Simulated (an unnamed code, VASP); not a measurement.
**Cross-check of Ta2NOF (Ta2NOF MXene, 2 layers, AA) between VASP and the unnamed code**

One calculation is typed for both programs; each brings its own data sets. How far apart do they land? Of the first pair: The structure shown is the start of the unnamed-code relaxation below; VASP solves that cell, so the two are compared at the walk's first step.

Method: plane waves, with VASP 6.6.1 beside it; LDA, in the unnamed code.

## 1. Set-up

The cell holds 10 atoms: 2 F, 4 Ta, 2 N and 2 O. Cell: a = 3.155 Å, b = 3.155 Å, c = 55.602 Å, α = 90.0°, β = 90.0°, γ = 120.0°. Vacuum lies along c.

## 2. The unnamed code: relaxation, LDA

The unnamed code runs on its default PAW (the set named soft_2) files.

The two programs are compared at the cell with which this relaxation starts, whose forces are those of its first step.

Contents of input.yaml:

```yaml
crystal:
  lattice:
    - [3.15458, 0.0, 0.0]
    - [-1.57729, 2.7319464183, 0.0]
    - [0.0, 0.0, 55.6019284662]
  atoms:
    - { symbol: F, position: [0.3333333333, 0.6666666667, 0.3893749839] }
    - { symbol: Ta, position: [0.6666666667, 0.3333333333, 0.4081766091] }
    - { symbol: "N", position: [0.0, 0.0, 0.4305627611] }
    - { symbol: Ta, position: [0.3333333333, 0.6666666667, 0.4529489132] }
    - { symbol: O, position: [0.6666666667, 0.3333333333, 0.4748210172] }
    - { symbol: F, position: [0.3333333333, 0.6666666667, 0.5251789828] }
    - { symbol: Ta, position: [0.6666666667, 0.3333333333, 0.5439806081] }
    - { symbol: "N", position: [0.0, 0.0, 0.5663667601] }
    - { symbol: Ta, position: [0.3333333333, 0.6666666667, 0.5887529121] }
    - { symbol: O, position: [0.6666666667, 0.3333333333, 0.6106250161] }
  periodic: [true, true, false]
kpoints:
  mp_grid: { grid: [10, 10, 1] }
hamiltonian:
  xc: lda
scf:
  occupations: { method: fermi_dirac, width: 0.05 }
  convergence: { dr2_threshold: 1.0e-09 }
relax:
  f_tol: 0.015
  max_steps: 90
  cell: {}
output:
  write_potential: true
  write_density: true
  volumetric_format: npy
```

Run with:

```sh
> dft run input.yaml --threads 2 --pin off --max-ram 3072MiB --backend cpu --events-out ev --progress --plain --runs-dir out
```

Numbers of over 12 decimals in the logs are rounded to 6 here.

What it wrote:

```text
Warning: relax.cell: scf.convergence.dr2_threshold = 1e-9 eV is looser than the 2.01055132028e-10 eV advised for a relaxation that steers and ends on the stress (1e-10 eV for each atom of the cell: 10, times the square of relax.cell.stress_2d_tol = 0.05 N/m over 22.3 Å (the atoms' height at the walk's start and 5 Å past either face), 2.242e-2 GPa, over a crystal's default 0.05). What an SCF threshold leaves in a stress goes as its square root, and in the free energy as the threshold itself, and one threshold admits the most on a small cell: [figures from the program's tests cut] Set scf.convergence.dr2_threshold to 2.01055132028e-10 eV or tighter. [rest of the remark cut]
Engine: dft, aarch64-unknown-linux-gnu
Pseudopotentials: kind: paw
Pseudopotential: F, paw, valence charge 7, recommended cutoff 420 eV (normal), F.paw
Pseudopotential: Ta, paw, valence charge 13, recommended cutoff 420 eV (normal), Ta.paw
Pseudopotential: N, paw, valence charge 5, recommended cutoff 420 eV (normal), N.paw
Pseudopotential: O, paw, valence charge 6, recommended cutoff 420 eV (normal), O.paw
Functional definition: SPW92
  exchange = slater_x
  correlation = pw_c
Crystal: 10 atoms, lattice volume = 479.185 Å³
Basis set: ecut = 420 eV, 9233 PW (Γ)
Bands: 54, of which v1, the nominal top of the filled ones, is band 44 counted from 1 (43 counted from 0)
Symmetry: 6 space group operations
Space group: P3m1 (ITA 156), of the structure as read, at distance tolerance 7.8e-5 Å
k-points: 14 of 100 (time reversal used)
Non-local potential: F, projectors of the file, l = 0: 2, l = 1: 2, l = 2: 1
Non-local potential: Ta, projectors of the file, l = 0: 3, l = 1: 2, l = 2: 2, l = 3: 1
Non-local potential: N, projectors of the file, l = 0: 2, l = 1: 2, l = 2: 1
Non-local potential: O, projectors of the file, l = 0: 2, l = 1: 2, l = 2: 1
PAW form: soft (Blöchl's): semilocal exchange-correlation on the pseudo side does not see the compensation charge
PAW frozen core: F, regenerated for the run's functional, and the local potential with it (the file was generated under x = pbe(κ = 0.804, μ = 0.219515), c = pbe(β = 0.066725))
PAW frozen core: Ta, regenerated for the run's functional, and the local potential with it (the file was generated under x = pbe(κ = 0.804, μ = 0.219515), c = pbe(β = 0.066725))
PAW frozen core: N, regenerated for the run's functional, and the local potential with it (the file was generated under x = pbe(κ = 0.804, μ = 0.219515), c = pbe(β = 0.066725))
PAW frozen core: O, regenerated for the run's functional, and the local potential with it (the file was generated under x = pbe(κ = 0.804, μ = 0.219515), c = pbe(β = 0.066725))
PAW one-centre angular grid: F, 110 points (default); XC on 64 Gauss nodes
PAW one-centre angular grid: Ta, 590 points (default); XC on 64 Gauss nodes
PAW one-centre angular grid: N, 110 points (default); XC on 64 Gauss nodes
PAW one-centre angular grid: O, 110 points (default); XC on 64 Gauss nodes
Initial density: superposition of atomic densities (neutral atoms: chi_scale 0, normalization atom), corrected by the library's trained network
Initial wavefunctions: pseudopotential atomic-orbital guess
Functional: x = slater, c = lda
SCF iter   1: F=—  HF=-42181.316203 eV  |F-HF|=—  |Δ(HF+E_count)|=         —  Δρ=1.15e-2  dr2=1.60e1  ethr=1.77e-3  ⟨swp⟩=14.1  Hψ=5335  notcnv=0  defer=2
preconditioner: auto → LDOS  [metal: Δε(μ)=0.038 eV  Ē_g=9.492 eV  σ=0.050 eV  W_gap=0.19  n_scr=36 (ndim 8)  ℏωp=12.2 eV  f_vac=0.732  D(μ)=5.59/eV (n_scr^D=24)  β→1.0]
SCF iter   2: F=—  HF=-42181.166632 eV  |F-HF|=—  |Δ(HF+E_count)|=   1.50e-1  Δρ=9.03e-3  dr2=1.05e0  ethr=1.77e-3  ⟨swp⟩=3.9  Hψ=1515  notcnv=0  defer=16
SCF iter   3: F=—  HF=-42181.114006 eV  |F-HF|=—  |Δ(HF+E_count)|=   5.26e-2  Δρ=5.67e-3  dr2=5.95e-1  ethr=1.19e-3  ⟨swp⟩=3.9  Hψ=1697  notcnv=0  defer=15
SCF iter   4: F=—  HF=-42181.085146 eV  |F-HF|=—  |Δ(HF+E_count)|=   2.89e-2  Δρ=1.07e-3  dr2=1.33e-2  ethr=6.76e-4  ⟨swp⟩=2.6  Hψ=1310  notcnv=0  defer=15
SCF iter   5: F=—  HF=-42181.084569 eV  |F-HF|=—  |Δ(HF+E_count)|=   5.76e-4  Δρ=3.07e-4  dr2=8.33e-4  ethr=1.52e-5  ⟨swp⟩=3.6  Hψ=1448  notcnv=0  defer=14
SCF iter   6: F=—  HF=-42181.084817 eV  |F-HF|=—  |Δ(HF+E_count)|=   2.48e-4  Δρ=8.35e-5  dr2=3.59e-4  ethr=9.46e-7  ⟨swp⟩=3.3  Hψ=1633  notcnv=0  defer=14
[...]
SCF iter   4: F=—  HF=-42183.868108 eV  |F-HF|=—  |Δ(HF+E_count)|=  6.48e-10  Δρ=6.08e-7  dr2=1.86e-9  ethr=1.14e-12  ⟨swp⟩=24.0  Hψ=8656  notcnv=0
SCF iter   5: F=-42183.868108 eV  HF=-42183.868108 eV  |F-HF|=2.26e-10  |Δ(HF+E_count)|=  3.27e-10  Δρ=1.07e-7  dr2=5.09e-11  ethr=1.14e-12  ⟨swp⟩=11.5  Hψ=6377  notcnv=0
SCF 14 converged in 5 iterations: F = -42183.868108 eV  dr2 = 5.09e-11
relax step  14: F+E_penalty+E_count = -42183.86810780 eV  Δ(F+E_penalty+E_count) = +6.418e-4 eV  max|allowed force component| = 9.042e-4 eV/Å  Δτ_max = 0.0000 Å  P = -0.005 N/m  Ω = 466.308 Å³  fix = [c, alpha, beta]  reactions: c -0.000 N/m  stress off target by 4.73e-3 N/m on what of the cell is left free  SCF on the basis re-selected at this cell (its energy is not comparable with the rows above)  (5 SCF iters)
basis re-selected at this cell: Δ(F+E_penalty+E_count) = +6.418e-4 eV, ΔP = -0.008 N/m vs the last step (what re-selecting the basis moved, of the pressure what is left beyond the Pulay correction that the steps carried, after the strain that the cell walked since its last selection, with what the two solves' SCF thresholds leave and, on support functions, any second-order correction that the steps lacked; it is no m [...]
WARN: The output density's exchange-correlation potential varies sharply where the density is thin. Do not read a vacuum level from v_tot or v_xc, or from such a field of the output density. On a cell that repeats whose density bears no net charge and no dipole along the vacuum's axis use v_es (v_loc + v_h of the components); under efield.dipole_correction with no amplitude use v_es + v_field, which holds any externa [...]
SCF converged after 5 iterations
Free energy (F): -42183.868108 eV
Harris-Foulkes:  -42183.868108 eV  (|F-HF|=2.26e-10)
Internal energy: -42183.845628 eV  (E = F + TS)
E sigma→0 (E₀):  -42183.856868 eV
Entropy (-TS):   -0.022480 eV (-2.248 meV/atom)
Fermi energy:    -4.475088 eV
--- Per-component energies (eV) ---
  E_band       = -2351.687546
  E_kinetic    = 2506.497644
  E_local      = -804942.826343  (includes V_loc(G=0)·N_el)
  E_nonlocal   = 429.368357
  E_hartree    = 400871.485791
  E_xc         = -1292.584653
  E_vxc        = -1363.464113  (∫ρ·V_xc dr)
  E_paw        = -33504.410754  (= ΣΔE_a)
  E_vpaw       = -724.243392  (= ΣTr[D̂ρ^β])
  E_aug_tail   = 0.009811  (compensation charges beyond the density's cutoff)
  E_ewald      = 393746.998474
  E_core_change = 1.616046  (= ΣΔE_core)
  E_smearing   = -0.022480  (= −TS)
  E_closure    = 0.000000  (closes the sum)
  Σ components = -42183.868108   (vs F -42183.868108, Δ=0.00e0)
--- Forces (eV/Å), atoms counted from 1 ---
  atom   1  F      0.00000000     0.00000000     0.00114409
  atom   2  Ta     0.00000000     0.00000000     0.00110345
  atom   3  N     -0.00000000    -0.00000000     0.00122292
  atom   4  Ta     0.00000000     0.00000000     0.00209757
  atom   5  O      0.00000000     0.00000000     0.00150755
  atom   6  F      0.00000000     0.00000000     0.00075587
  atom   7  Ta    -0.00000000     0.00000000     0.00229574
  atom   8  N     -0.00000000    -0.00000000     0.00127799
  atom   9  Ta     0.00000000     0.00000000     0.00136695
  atom  10  O      0.00000000     0.00000000     0.00114337
  max |Σ_I F_I| component: 1.39e-2 eV/Å
--- 2D stress c σ (N/m, compression-positive) ---
       -0.004730       0.000000      -0.000000
        0.000000      -0.004730      -0.000000
       -0.000000      -0.000000      -0.000000
  P = ½ c Tr σ = -0.0047 N/m
--- Band table (eV; the first three rows and the last of 14) ---
  k-point 0: bands = [... 40 lower, -6.3162, -6.3162, -6.2758, -6.2758, -5.2657, -5.1225, -3.7297, -3.4871, ... 6 higher]
  k-point 1: bands = [... 40 lower, -6.5562, -6.4933, -6.0858, -6.0354, -5.1891, -5.0958, -3.7004, -3.5081, ... 6 higher]
  k-point 2: bands = [... 40 lower, -7.0365, -6.9183, -5.4378, -5.3799, -5.1578, -5.0830, -3.5140, -3.3690, ... 6 higher]
  k-point 13: bands = [... 40 lower, -6.0346, -5.8945, -5.5849, -5.4745, -4.4686, -4.3541, -2.7923, -2.6599, ... 6 higher]
  the weakly bound empty levels are not read free of the cell's end (no_gap_told)
--- Relaxed structure (12 steps of the walk, 11 accepted, 2 SCFs on fresh bases) ---
  F+E_penalty+E_count = -42183.86810780 eV   max|allowed force component| = 9.042e-4 eV/Å   (the final SCF, on the basis selected at the relaxed cell)
  cell:  # Å, volume = 466.3081 Å³
    - [3.111904, -3.1586233905685427e-18, 0]
    - [-1.555952, 2.694988, 0]
    - [0, 0, 55.6019284662]
  atoms:
    - { symbol: F, position: [0.333333, 0.666667, 0.394591] }
    - { symbol: Ta, position: [0.666667, 0.333333, 0.419417] }
    - { symbol: N, position: [9.797109681600932e-18, 0, 0.438073] }
    - { symbol: Ta, position: [0.333333, 0.666667, 0.459447] }
    - { symbol: O, position: [0.666667, 0.333333, 0.478264] }
    - { symbol: F, position: [0.333333, 0.666667, 0.517320] }
    - { symbol: Ta, position: [0.666667, 0.333333, 0.541410] }
    - { symbol: N, position: [-7.90840263020456e-18, 0, 0.560305] }
    - { symbol: Ta, position: [0.333333, 0.666667, 0.581709] }
    - { symbol: O, position: [0.666667, 0.333333, 0.600253] }
```

It took 11 min on 2 threads of Arm Neoverse N1, shared host; peak memory 0.84 GiB.

Reading the cycles: dr2 is the Hartree energy of the density residual (eV), the measure of convergence; HF is the Harris–Foulkes estimate of the energy, which meets the free energy F at convergence.

(Continued in part 2 of 2.)

[Lines on the potential files, build, host, timing and source positions are cut from VASP's logs without a mark.]

[Logs are printed without paths, hosts, clocks, repeated set-up lines and the standing remarks that a program may print on its own settings, such as how far it seeks lower states.]

[Hosts, paths, dates, database ids (printed as entryN), source tags and the programs' standing remarks are cut or masked in the printed files.]

[VASP runs that did not converge can be left out without a line of their own.]
